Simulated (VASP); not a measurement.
An input for the unnamed code (written as the equivalent of a VASP run, and not itself run):

Unnamed-code input:
```yaml
crystal:
  lattice:
    - [-2.7667990, 2.7667990, 5.4250410]
    - [2.7667990, -2.7667990, 5.4250410]
    - [2.7667990, 2.7667990, -5.4250410]
  atoms:
    - { symbol: Al, position: [0.2500000, 0.7500000, 0.5000000] }
    - { symbol: Al, position: [0.5000000, 0.5000000, 0.0000000] }
    - { symbol: Zn, position: [0.0000000, 0.0000000, 0.0000000] }
    - { symbol: Se, position: [0.3931800, 0.8821900, 0.0127300] }
    - { symbol: Se, position: [0.1178100, 0.1305400, 0.5109900] }
    - { symbol: Se, position: [0.8694600, 0.3804500, 0.9872700] }
    - { symbol: Se, position: [0.6195500, 0.6068200, 0.4890100] }
kpoints:
  mp_grid: { grid: [4, 4, 4] }
hamiltonian:
  xc: lda
  pseudopotentials: { kind: paw }
magnetization: { noncollinear: true, spin_orbit: true }
scf:
  occupations: { method: gaussian, width: 0.01 }
  max_iter: 100
output: { forces: true, stress: true, eigenvalues: true }
```

Task: Translate this input to VASP (INCAR, KPOINTS, POSCAR, choice of POTCAR).

Result: Several could match; the one computed here: 
**INCAR**
```
LORBIT=11
LASPH=.TRUE.
SIGMA=0.01
ISMEAR=0   # Gaussian
ENCUT=300
GGA_COMPAT=.FALSE.
NELM=100
LCHARG=.FALSE.
LSORBIT=.TRUE.
ISIF=2   # forces and stress, cell fixed
PREC=Accurate
EDIFF=1E-6
SYSTEM=Al2ZnSe4
MAGMOM=21*0.0
LREAL=.FALSE.   # projection in real space or not
LWAVE=.FALSE.
LNONCOLLINEAR=.TRUE.
LMAXMIX=4   # l cut-off of mixed one-centre charges
ALGO=Normal   # blocked Davidson
```

KPOINTS:
```
Automatic mesh
0
Gamma
4 4 4
0 0 0
```

### POSCAR
```
Al2ZnSe4
10.8500820
 -0.2550025889   0.2550025889   0.5000000000
  0.2550025889  -0.2550025889   0.5000000000
  0.2550025889   0.2550025889  -0.5000000000
Al Zn Se
2 1 4
direct
  0.2500000000   0.7500000000   0.5000000000
  0.5000000000   0.5000000000   0.0000000000
  0.0000000000   0.0000000000   0.0000000000
  0.3931800000   0.8821900000   0.0127300000
  0.1178100000   0.1305400000   0.5109900000
  0.8694600000   0.3804500000   0.9872700000
  0.6195500000   0.6068200000   0.4890100000
```

POTCAR, in this order: Al Zn Se (LDA.64 set). Program: vasp_ncl.

Limits of the translation: each code has its own PAW files, so the cut-off isn't converted (ENCUT is set for VASP's; basis.ecutwfc is left out, and the unnamed code then takes the one that its files recommend); the unnamed code stops its SCF on the density residual and VASP on the energy change (EDIFF); the unnamed code's lda is the Perdew-Wang form, while the LDA potentials of VASP carry Perdew-Zunger's.

The structure comes from a computed database's Al2ZnSe4 entry (I-4); how it stands against other phases isn't given here. The cell was not relaxed at this level. The run is one of a series of settings (GGA_COMPAT = .FALSE., LNONCOLLINEAR = .TRUE., LSORBIT = .TRUE., MAGMOM = 0.0 0.0 0.0 0.0 0.0 0.0 0.0 0.0 0.0 0.0 0.0 0.0 0.0 0.0 0.0 0.0 0.0 0.0 0.0 0.0 0.0, program vasp_ncl against the base run), some of them coarse on purpose.
